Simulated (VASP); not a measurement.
A 70-atom supercell of AlN (wurtzite) holds Al vacancy with a neighbouring N vacancy in charge state -2. It is relaxed twice, with the total moment held at 0 and at 2 μB. Method: PBE GGA, VASP's PBE PAW potentials (set 64) (plane waves; VASP 6.6.1). Settings: PREC = Normal, LREAL = Auto, ISYM = 0, NELECT = 282.0, EDIFF = 1E-5, 400 eV cut-off, 1×1×1 Γ-centred mesh, Gaussian smearing of 0.050 eV, potentials Al N.

The cell is charged, with a uniform compensating background. The supercell is sampled at Γ alone, which is coarse: total energies, pressure and levels can be off, energies of defects by several tenths of an eV.

**Question.** Which spin state lies lower, and by how much?

**Answer.** The state with 0 μB lies lower, by 2.68 eV.

The cell is a supercell with a defect, built from AlN (wurtzite).
